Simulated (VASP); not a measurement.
# PdS2 (Fm-3m) in VASP: single point with r2SCAN

Aim: the single point of PdS2 with r2SCAN.

All numbers are computed with VASP 6.6.1; they aren't measurements. Logs are shortened: lines on timing, memory, paths and dates and some standing lists are left out, and cuts for length are marked.

## (1) The structure

It takes space group Fm-3m (No. 225, cubic). The conventional cell has a = 5.956 Å, b = 5.956 Å, c = 5.956 Å, α = 90.00°, β = 90.00°, γ = 90.00°. Pd (site symmetry m-3m) has 8 S at 2.58 Å as nearest neighbours. Around S (site symmetry -43m) lie 4 Pd at 2.58 Å.

The cell was built by a generator and needn't be a form met in nature.

## (2) Single point, r2SCAN

Contents of POSCAR:

```
PdS2
1.0
    0.0000000000      2.9779925134      2.9779925134
    2.9779925134      0.0000000000      2.9779925134
    2.9779925134      2.9779925134      0.0000000000
Pd S
1 2
Direct
    0.0000000000      0.0000000000      0.0000000000
    0.2500000000      0.2500000000      0.2500000000
    0.7500000000      0.7500000000      0.7500000000
```

Contents of INCAR.step1:

```
PREC = Accurate
ENCUT = 520
ISMEAR = -1
SIGMA = 0.02
LREAL = F
LASPH = T
NELM = 80
NBANDS = 18
GGA = PE
ALGO = Normal
EDIFF = 1E-4
LWAVE = T
LCHARG = F
```

Contents of INCAR.step2:

```
PREC = Accurate
ENCUT = 520
EDIFF = 1E-6
ISMEAR = -1
SIGMA = 0.02
LREAL = F
LASPH = T
NELM = 80
ALGO = Normal
ISIF = 2
LWAVE = F
LCHARG = T
METAGGA = R2SCAN
LMIXTAU = T
LELF = T
LVHAR = T
NBANDS = 18
ISTART = 1
```

Contents of KPOINTS:

```
regular mesh
0
Gamma
  6 6 6
```

Potentials or basis: VASP PAW PBE potentials, release 64 (Pd, S).

Command:

```console
> cat potpaw_PBE.64/Pd/POTCAR potpaw_PBE.64/S/POTCAR > POTCAR
> cp INCAR.step1 INCAR
> mpirun -np 1 vasp_std > vasp.out
> cp INCAR.step2 INCAR
> mpirun -np 1 vasp_std > vasp.out
```

OUTCAR:

```text
PREC = Accurate
   ENCUT = 520
   EDIFF = 1E-6
   ISMEAR = -1
   LREAL = F
   LASPH = T
   NELM = 80
   ISIF = 2
   METAGGA = R2SCAN
   ISTART = 1

 ion  position               nearest neighbor table
   1  0.000  0.000  0.000-   3 2.58   3 2.58   3 2.58   2 2.58   2 2.58   2 2.58   3 2.58   2 2.58

   2  0.250  0.250  0.250-   1 2.58   1 2.58   1 2.58   1 2.58
   3  0.750  0.750  0.750-   1 2.58   1 2.58   1 2.58   1 2.58

  LATTYP: Found a face centered cubic cell.
 ALAT       =     5.9559850268

  Lattice vectors:

 A1 = (   0.0000000000,   2.9779925134,   2.9779925134)
 A2 = (   2.9779925134,   0.0000000000,   2.9779925134)
 A3 = (   2.9779925134,   2.9779925134,   0.0000000000)

Analysis of symmetry for initial positions (statically):
=====================================================================
 Subroutine PRICEL returns:
 Original cell was already a primitive cell.

 Routine SETGRP: Setting up the symmetry group for a
 face centered cubic supercell.

 Subroutine GETGRP returns: Found 48 space group operations
 (whereof 48 operations were pure point group operations)
 out of a pool of 48 trial point group operations.

The static configuration has the point symmetry O_h .

Analysis of symmetry for dynamics (positions and initial velocities):
=====================================================================
 Subroutine PRICEL returns:
 Original cell was already a primitive cell.

 Routine SETGRP: Setting up the symmetry group for a
 face centered cubic supercell.

 Subroutine GETGRP returns: Found 48 space group operations
 (whereof 48 operations were pure point group operations)
 out of a pool of 48 trial point group operations.

The dynamic configuration has the point symmetry O_h .

 Subroutine INISYM returns: Found 48 space group operations
 (whereof 48 operations are pure point group operations),
 and found     1 'primitive' translations

----------------------------------------------------------------------------------------

                                     Primitive cell

  volume of cell :      52.8203

  direct lattice vectors                    reciprocal lattice vectors
     0.000000000  2.977992513  2.977992513    -0.167898340  0.167898340  0.167898340
     2.977992513  0.000000000  2.977992513     0.167898340 -0.167898340  0.167898340
     2.977992513  2.977992513  0.000000000     0.167898340  0.167898340 -0.167898340

  length of vectors
     4.211517401  4.211517401  4.211517401     0.290808456  0.290808456  0.290808456

  position of ions in fractional coordinates (direct lattice)
     0.000000000  0.000000000  0.000000000
     0.250000000  0.250000000  0.250000000
     0.750000000  0.750000000  0.750000000

  ion indices of the primitive-cell ions
   primitive index   ion index
                 1           1
                 2           2
                 3           3

----------------------------------------------------------------------------------------

 KPOINTS: regular mesh

Automatic generation of k-mesh.
 Grid dimensions read from file:
 generate k-points for:    6    6    6

 Generating k-lattice:

  Cartesian coordinates                     Fractional coordinates (reciprocal lattice)
    -0.027983057  0.027983057  0.027983057     0.166666667  0.000000000  0.000000000
     0.027983057 -0.027983057  0.027983057     0.000000000  0.166666667  0.000000000
     0.027983057  0.027983057 -0.027983057     0.000000000  0.000000000  0.166666667

  Length of vectors
     0.048468076  0.048468076  0.048468076

  Shift w.r.t. Gamma in fractional coordinates (k-lattice)
     0.000000000  0.000000000  0.000000000

 Subroutine IBZKPT returns following result:
 ===========================================

 Found     16 irreducible k-points:

 Following reciprocal coordinates:
            Coordinates               Weight
  0.000000  0.000000  0.000000      1.000000
  0.166667  0.000000  0.000000      8.000000
  0.333333  0.000000  0.000000      8.000000
  0.500000  0.000000  0.000000      4.000000
  0.166667  0.166667  0.000000      6.000000
  0.333333  0.166667  0.000000     24.000000
[... 8 lines left out ...]
 -0.333333  0.333333  0.166667     24.000000
 -0.333333  0.500000  0.166667     12.000000
   k-points           NKPTS =     16   k-points in BZ     NKDIM =     16   number of bands    NBANDS=     18
   number of dos      NEDOS =    301   number of ions     NIONS =      3
   total plane-waves  NPLWV =  32768
   dimension x,y,z NGX =    32 NGY =   32 NGZ =   32
   dimension x,y,z NGXF=    64 NGYF=   64 NGZF=   64
   ions per type =               1   2
   NGX,Y,Z   is equivalent  to a cutoff of  12.63, 12.63, 12.63 a.u.
   NGXF,Y,Z  is equivalent  to a cutoff of  25.26, 25.26, 25.26 a.u.
 SYSTEM =  unknown system
   PREC   = accura    normal or accurate (medium, high low for compatibility)
   ISTART =      1    job   : 0-new  1-cont  2-samecut
   ICHARG =      0    charge: 1-file 2-atom 10-const
   ISPIN  =      1    spin polarized calculation?
   LNONCOLLINEAR =      F non collinear calculations
   LSORBIT =      F    spin-orbit coupling
   LASPH  =      T    aspherical Exc in radial PAW
   ENCUT  =  520.0 eV  38.22 Ry    6.18 a.u.   7.83  7.83  7.83*2*pi/ulx,y,z
   NELM   =     80;   NELMIN=  2; NELMDL=  0     # of ELM steps
   EDIFF  = 0.1E-05   stopping-criterion for ELM
   LREAL  =      F    real-space projection
   EDIFFG = 0.1E-04   stopping-criterion for IOM
   NSW    =      0    number of steps for IOM
   IBRION =     -1    ionic relax: 0-MD 1-quasi-New 2-CG
   NFREE  =      0    steps in history (QN), initial steepest desc. (CG)
   ISIF   =      2    stress and relaxation
   ISYM   =      2    0-nonsym 1-usesym 2-fastsym
   POTIM  = 0.5000    time-step for ionic-motion
   TEBEG  =    0.0;   TEEND  =   0.0 temperature during run
   PSTRESS=    0.0 pullay stress
   NELECT =      22.0000    total number of electrons
   NUPDOWN=      -1.0000    fix difference up-down
   EMIN   =  10.00;   EMAX   =-10.00  energy-range for DOS
   EFERMI =   0.00;   METHOD = LEGACY
   ISMEAR =    -1;   SIGMA  =   0.02  broadening in eV -4-tet -1-fermi 0-gaus
   EFERMI_NEDOS =   21; number of points for ismear=-14 and -15
   IALGO  =     38    algorithm
   IMIX   =      4    mixing-type and parameters
     AMIX     =   0.40;   BMIX     =  1.00
     AMIX_MAG =   1.60;   BMIX_MAG =  1.00
  volume/ion in A,a.u.               =      17.61       118.82
  Fermi-wavevector in a.u.,A,eV,Ry     =   1.222594  2.310367 20.337106  1.494735
  Thomas-Fermi vector in A             =   2.357735
   LORBIT       =      0    0 simple, 1 ext, 2 COOP (PROOUT), +10 PAW based schemes
   METAGGA = R2SCAN    functional components
   LHFCALC =     F    Hartree Fock is set to
   AEXX    =    0.0000 exact exchange contribution
   IVDW    =     0    specifies the selected vdW correction
   LEPSILON=     F    determine dielectric tensor
   LRPA    =     F    only Hartree local field effects (RPA)
 non-spin polarized calculation
  energy-cutoff  :      520.00
  volume of cell :       52.82
 maximum number of plane-waves:      1435
   NGX = 15   NGY = 15   NGZ = 15

 number of electron      21.9999998 magnetization

 Free energy of the ion-electron system (eV)
  ---------------------------------------------------
  ext. energy  EPLUGINS =         0.00000000
  ---------------------------------------------------
  free energy    TOTEN  =       -38.19457223 eV

  energy without entropy =      -38.18552006  energy(sigma->0) =      -38.19004614

 E-fermi :   7.2784     XC(G=0): -11.5500

 val. band max:        7.2683285023   @ k =  -0.1667   0.1667   0.0000
 cond. band min:       7.2812831296   @ k =   0.5000   0.3333   0.0000
 fundamental gap:      0.0129546272
 Fermi energy:         7.2783970250

 k-point     1 :       0.0000    0.0000    0.0000
  band No.  band energies     occupation
      1      -9.0039      2.00000
      2      -4.5861      2.00000
      3       0.4894      2.00000
      4       0.4894      2.00000
      5       0.4894      2.00000
      6       3.4623      2.00000
[... 10 lines left out ...]
     17      12.6355      0.00000
     18      15.5900      0.00000

 k-point     2 :       0.1667    0.0000    0.0000
  band No.  band energies     occupation
      1      -8.7539      2.00000
      2      -5.0745      2.00000
      3       0.6528      2.00000
      4       0.6528      2.00000
      5       1.2333      2.00000
      6       3.3109      2.00000
[... 10 lines left out ...]
     17      13.8174      0.00000
     18      16.1881      0.00000

 k-point     3 :       0.3333    0.0000    0.0000
  band No.  band energies     occupation
      1      -8.0690      2.00000
      2      -6.0438      2.00000
      3       1.0214      2.00000
      4       1.0214      2.00000
      5       2.7472      2.00000
      6       3.1264      2.00000
[... 10 lines left out ...]
     17      15.4383      0.00000
     18      17.8333      0.00000

 k-point     4 :       0.5000    0.0000    0.0000
  band No.  band energies     occupation
      1      -7.2587      2.00000
      2      -6.9352      2.00000
      3       1.2230      2.00000
      4       1.2230      2.00000
      5       2.4249      2.00000
      6       3.6087      2.00000
[... 207 lines left out ...]
      4       0.9220      2.00000
      5       1.5212      2.00000
      6       2.8468      2.00000
[... 10 lines left out ...]
     17      16.5053      0.00000
     18      17.4605      0.00000

 k-point    15 :      -0.3333    0.3333    0.1667
  band No.  band energies     occupation
      1      -6.9765      2.00000
      2      -6.8877      2.00000
      3       0.5102      2.00000
      4       0.5239      2.00000
      5       1.9437      2.00000
      6       2.5562      2.00000
[... 10 lines left out ...]
     17      17.0498      0.00000
     18      17.7603      0.00000

 k-point    16 :      -0.3333    0.5000    0.1667
  band No.  band energies     occupation
      1      -7.1064      2.00000
      2      -6.6113      2.00000
      3      -0.2334      2.00000
      4       0.7888      2.00000
      5       2.0346      2.00000
      6       2.5966      2.00000
[... 10 lines left out ...]
     17      17.2172      0.00000
     18      18.0193      0.00000

------------------------ aborting loop because EDIFF is reached ----------------------------------------

  FORCE on cell =-STRESS in cart. coord.  units (eV):
  Direction    XX          YY          ZZ          XY          YZ          ZX
  --------------------------------------------------------------------------------------
  -------------------------------------------------------------------------------------
  Total       -0.0198859     -0.0198859     -0.0198859      0.0000000     -0.0000000     -0.0000000
  in kB       -0.6031910     -0.6031910     -0.6031910      0.0000000     -0.0000000     -0.0000000
  external PRESSURE =      -0.6031910 kB  Pullay stress =       0.0000000 kB

 VOLUME and BASIS-vectors are now :
 -----------------------------------------------------------------------------
  energy-cutoff  :      520.00
  volume of cell :       52.82
      direct lattice vectors                 reciprocal lattice vectors
     0.000000000  2.977992513  2.977992513    -0.167898340  0.167898340  0.167898340
     2.977992513  0.000000000  2.977992513     0.167898340 -0.167898340  0.167898340
     2.977992513  2.977992513  0.000000000     0.167898340  0.167898340 -0.167898340

 POSITION                                       TOTAL-FORCE (eV/Angst)
 -----------------------------------------------------------------------------------
      0.00000      0.00000      0.00000        -0.000000      0.000000     -0.000000
      1.48900      1.48900      1.48900        -0.000000     -0.000000     -0.000000
      4.46699      4.46699      4.46699         0.000000      0.000000      0.000000
 -----------------------------------------------------------------------------------
    total drift:                                0.000000     -0.000000      0.000000

  FREE ENERGIE OF THE ION-ELECTRON SYSTEM (eV)
  ---------------------------------------------------
  free  energy   TOTEN  =       -38.1945722316 eV

  energy  without entropy=      -38.1855200560  energy(sigma->0) =      -38.19004614
```

It took 43 s on 1 thread of AMD EPYC 9R45 (Zen 5), shared host; peak memory 0.16 GiB.

Results:

```yaml
Free_energy: -38.1946 eV
Pressure: -0.1 GPa
Band_gap_on_the_k_mesh: none (metal or under the smearing width)
```

Caveat: the PAW data sets were made with another functional, which shifts forces and pressure a little.
